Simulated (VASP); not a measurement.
Computed with PBE GGA, VASP's PBE PAW potentials (set 64) (plane waves; VASP).

Input for VASP

File POSCAR:
```
Hf3N4
1
   -3.4166430000     3.4166430000     3.4166430000
    3.4166430000    -3.4166430000     3.4166430000
    3.4166430000     3.4166430000    -3.4166430000
Hf N
6 8
Direct
  0.8750000000   0.2500000000   0.1250000000
  0.7500000000   0.3750000000   0.6250000000
  0.6250000000   0.7500000000   0.3750000000
  0.2500000000   0.1250000000   0.8750000000
  0.1250000000   0.8750000000   0.2500000000
  0.3750000000   0.6250000000   0.7500000000
  0.5000000000   0.0000000000   0.6336600000
  0.0000000000   0.1336600000   0.5000000000
  0.8663400000   0.8663400000   0.8663400000
  0.1336600000   0.5000000000   0.0000000000
  0.0000000000   0.6336600000   0.5000000000
  0.5000000000   0.0000000000   0.1336600000
  0.6336600000   0.5000000000   0.0000000000
  0.3663400000   0.3663400000   0.3663400000
```

File KPOINTS_OPT:
```
k-points along high-symmetry lines
10
Line-mode
Reciprocal
  0.000000   0.000000   0.000000 ! GAMMA
  0.500000  -0.500000   0.500000 ! H

  0.500000  -0.500000   0.500000 ! H
  0.000000   0.000000   0.500000 ! N

  0.000000   0.000000   0.500000 ! N
  0.000000   0.000000   0.000000 ! GAMMA

  0.000000   0.000000   0.000000 ! GAMMA
  0.250000   0.250000   0.250000 ! P

  0.250000   0.250000   0.250000 ! P
  0.500000  -0.500000   0.500000 ! H

  0.250000   0.250000   0.250000 ! P
  0.000000   0.000000   0.500000 ! N
```

### INCAR
```
! general
SYSTEM  = Hf3N4
PREC    = Accurate
ENCUT   = 400   ! plane-wave cut-off (eV)
LREAL   = Auto   ! projection in real space or not
LASPH   = .True.   ! aspherical one-centre terms
NBANDS  = 56

! electronic loop
EDIFF   = 1E-6   ! SCF stop (eV)
NELM    = 100   ! most electronic steps
ALGO    = Normal   ! blocked Davidson
LMAXMIX = 6   ! l cut-off of mixed one-centre charges

! smearing
ISMEAR  = 0
SIGMA   = 0.02   ! width (eV)

! functional
GGA     = PE   ! PBE

! ions
ISIF    = 2   ! forces and stress, cell fixed

! output
LWAVE   = .False.
LCHARG  = .False.
```

KPOINTS:
```
Regular mesh
0
gamma
 5 5 5
0 0 0
```

POTCAR, in this order: Hf_pv N (PBE.64 set). Program: vasp_std.

The resulting files:

**OSZICAR**
```
       N       E                     dE             d eps       ncg     rms          rms(c)
DAV:   1     0.521506241922E+03    0.52151E+03   -0.48629E+04  1120   0.146E+03
DAV:   2    -0.141074526274E+03   -0.66258E+03   -0.65095E+03  1488   0.394E+02
DAV:   3    -0.174770384109E+03   -0.33696E+02   -0.33549E+02  1288   0.778E+01
DAV:   4    -0.175326570823E+03   -0.55619E+00   -0.55402E+00  1280   0.113E+01
DAV:   5    -0.175341664024E+03   -0.15093E-01   -0.15088E-01  1272   0.148E+00    0.115E+02
DAV:   6    -0.149148571789E+03    0.26193E+02   -0.18669E+02  1232   0.409E+01    0.102E+02
DAV:   7    -0.148451856514E+03    0.69672E+00   -0.11666E+01  1272   0.144E+01    0.660E+01
DAV:   8    -0.148342040138E+03    0.10982E+00   -0.10090E+00  1232   0.496E+00    0.163E+01
DAV:   9    -0.148282344947E+03    0.59695E-01   -0.34730E-01  1280   0.216E+00    0.412E+00
DAV:  10    -0.148281107574E+03    0.12374E-02   -0.14701E-02  1264   0.564E-01    0.243E-01
DAV:  11    -0.148281156767E+03   -0.49194E-04   -0.15431E-03  1352   0.156E-01    0.252E-01
DAV:  12    -0.148281140969E+03    0.15798E-04   -0.11370E-04  1320   0.441E-02    0.532E-02
DAV:  13    -0.148281142220E+03   -0.12511E-05   -0.75678E-06  1248   0.132E-02    0.148E-02
DAV:  14    -0.148281142727E+03   -0.50633E-06   -0.22072E-07   792   0.236E-03
   1 F= -.14828114E+03 E0= -.14828114E+03  d E =-.687710E-23
       N       E                     dE             ncg
       N       E                     dE             ncg
       N       E                     dE             ncg
       N       E                     dE             ncg
       N       E                     dE             ncg
       N       E                     dE             ncg
```

OUTCAR:
```
------------------------ aborting loop because EDIFF is reached ----------------------------------------
  FORCE on cell =-STRESS in cart. coord.  units (eV):
  Direction    XX          YY          ZZ          XY          YZ          ZX
  --------------------------------------------------------------------------------------
  Total      -16.9871738    -16.9871738    -16.9871738      0.0000000      0.0000000     -0.0000000
  in kB     -170.5975988   -170.5975988   -170.5975988      0.0000000      0.0000000     -0.0000000
  external PRESSURE =    -170.5975988 kB  Pullay stress =       0.0000000 kB
  volume of cell :      159.54
      direct lattice vectors                 reciprocal lattice vectors
    -3.416643000  3.416643000  3.416643000     0.000000000  0.146342477  0.146342477
     3.416643000 -3.416643000  3.416643000     0.146342477  0.000000000  0.146342477
     3.416643000  3.416643000 -3.416643000     0.146342477  0.146342477  0.000000000
 POSITION                                       TOTAL-FORCE (eV/Angst)
 -----------------------------------------------------------------------------------
     -1.70832      2.56248      3.41664        -0.000000     -0.000000      0.000000
      0.85416      3.41664      1.70832        -0.000000     -0.000000      0.000000
      1.70832      0.85416      3.41664        -0.000000      0.000000      0.000000
      2.56248      3.41664     -1.70832        -0.000000     -0.000000      0.000000
      3.41664     -1.70832      2.56248        -0.000000     -0.000000      0.000000
      3.41664      1.70832      0.85416        -0.000000     -0.000000      0.000000
      0.45667      3.87331     -0.45667        -0.172323     -0.172323      0.172323
      2.16499      1.25165     -1.25165        -0.172323      0.172323     -0.172323
      2.95997      2.95997      2.95997         0.172323      0.172323      0.172323
      1.25165     -1.25165      2.16499         0.172323     -0.172323     -0.172323
      3.87331     -0.45667      0.45667        -0.172323      0.172323     -0.172323
     -1.25165      2.16499      1.25165        -0.172323     -0.172323      0.172323
     -0.45667      0.45667      3.87331         0.172323     -0.172323     -0.172323
      1.25165      1.25165      1.25165         0.172323      0.172323      0.172323
 -----------------------------------------------------------------------------------
    total drift:                                0.000001      0.000001      0.000002
  FREE ENERGIE OF THE ION-ELECTRON SYSTEM (eV)
  ---------------------------------------------------
  free  energy   TOTEN  =      -148.2811427268 eV

  energy  without entropy=     -148.2811427268  energy(sigma->0) =     -148.28114273
```
(Selected blocks of OUTCAR.)

At this cut-off the stress carries a Pulay error, which pulls relaxed volumes low.

The structure comes from a computed database's Hf3N4 entry, a phase known from measurement. The cell was not relaxed at this level. The run is one of a series of settings (NBANDS = 56 against the base run), some of them coarse on purpose.
